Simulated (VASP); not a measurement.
VASP runs on CsPbBr3 (space group Pm-3m) share one base input (PBE GGA, plane waves, VASP's PBE PAW potentials (set 64)) and change the settings named in each case.

KPOINTS:
```
Automatic mesh
0
Gamma
5 5 5
0 0 0
```

POSCAR:
```
CsPbBr3
1
    6.0925870000     0.0000000000     0.0000000000
    0.0000000000     6.0925870000     0.0000000000
    0.0000000000     0.0000000000     6.0925870000
Cs Pb Br
1 1 3
Direct
  0.0000000000   0.0000000000   0.0000000000
  0.5000000000   0.5000000000   0.5000000000
  0.5000000000   0.5000000000   0.0000000000
  0.0000000000   0.5000000000   0.5000000000
  0.5000000000   0.0000000000   0.5000000000
```

### INCAR
```
# general
SYSTEM  = CsPbBr3
PREC    = Accurate
ENCUT   = 300   # plane-wave cut-off (eV)
LREAL   = .FALSE.
LASPH   = .TRUE.   # aspherical one-centre terms

# electronic loop
EDIFF   = 1E-6   # SCF stop (eV)
NELM    = 100
ALGO    = Normal   # blocked Davidson
LMAXMIX = 4

# smearing
ISMEAR  = 0   # Gaussian
SIGMA   = 0.01   # width (eV)

# functional
GGA     = PE   # PBE

# ions
ISIF    = 2

# output
LWAVE   = .FALSE.
LCHARG  = .FALSE.
```

POTCAR, in this order: Cs_sv Pb_d Br (PBE.64 set). Program: vasp_std.

```
change                                                                                                                                                  E(σ→0) (eV/atom)  pressure (GPa)
------------------------------------------------------------------------------------------------------------------------------------------------------  ----------------  --------------
base run                                                                                                                                                         -3.1756           -0.88
GGA = PS                                                                                                                                                         -3.3336               …
GGA_COMPAT = .FALSE., LNONCOLLINEAR = .TRUE., LSORBIT = .TRUE., MAGMOM = 0.0 0.0 0.0 0.0 0.0 0.0 0.0 0.0 0.0 0.0 0.0 0.0 0.0 0.0 0.0, program vasp_ncl           -3.2970           -0.92
KPOINTS 7×7×7 Γ-centred mesh                                                                                                                                     -3.1746               …
```

Problem. Fill in the missing entries.

Solution. 
- KPOINTS 7×7×7 Γ-centred mesh, pressure (GPa): -0.86
- GGA = PS, pressure (GPa): -1.96

Energies of different potentials or functionals have different zeros.  Unless said otherwise, spin-orbit coupling is left out, though it shifts the bands of the heavy elements here. At 300 eV the pressure can carry a Pulay error.

Left out are runs that ran out of time, are held back, or changed the cell or the kind of run, fixed moments of cells without a moment, rows past the twelfth, gaps on odd meshes, pressures of charged cells and columns that move by less than the noise.

The structure comes from a computed database's CsPbBr3 entry; how it stands against other phases isn't given here. The cell was not relaxed at this level, its lattice was scaled by up to 2.5 %.
